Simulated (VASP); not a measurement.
Here is the system:

```
NiO
1.0
    4.11837     2.05173     2.05173
    2.05173     4.11837     2.05173
    2.05173     2.05173     4.11837
Ni O
2 2
Direct
  0.00000   0.00000   0.00000
  0.50000   0.50000   0.50000
  0.25000   0.25000   0.25000
  0.75000   0.75000   0.75000
```
Starting moments (μB, in the order of the record's atoms Ni Ni O O): 1.4 -1.4 0.0 0.0.

Computed with PBE GGA, VASP's PBE PAW potentials (set 64) (plane waves; VASP 6.6.1). Numerical set-up: 620 eV cut-off, 9×9×9 Γ-centred mesh, Gaussian smearing of 0.050 eV, potentials Ni O.

Energy and stress use the plane-wave basis of the starting cell.

Q: The ions, cell shape and volume at an external pressure of 20.0 GPa are relaxed. What does this cell relax into?

A: 
```
NiO
1.0
    4.06572     2.02498     2.02498
    2.02498     4.06572     2.02498
    2.02498     2.02498     4.06572
Ni O
2 2
Direct
  0.00000   0.00000   0.00000
  0.50000   0.50000   0.50000
  0.25000   0.25000   0.25000
  0.75000   0.75000   0.75000
```
Space group R-3m (166): with the antiferromagnetic order, the cell is slightly distorted from cubic rock salt to rhombohedral. The cell ends with 0.00 μB, on the sites 1.30 -1.30 0.00 0.00 μB.

Q: How do energy and volume change from the first to the last step?

A: The energy (σ→0) changes by +30.3 meV/atom and the volume by -3.7 %, in 3 ionic steps.

| step | E(σ→0) (eV) | max force (eV/Å) | pressure (GPa) | volume (Å³) |
|---|---|---|---|---|
| 1 | -23.4381 | 0.000 | 9.92 | 35.12 |
| 2 | -23.0845 | 0.000 | 33.16 | 32.38 |
| 3 | -23.3168 | 0.000 | 19.92 | 33.80 |

The compound is NiO in the rock salt, AFM-II order structure. This run relaxes it under an external pressure of 20 GPa. Symmetry was kept, so distortions that lower it aren't found.
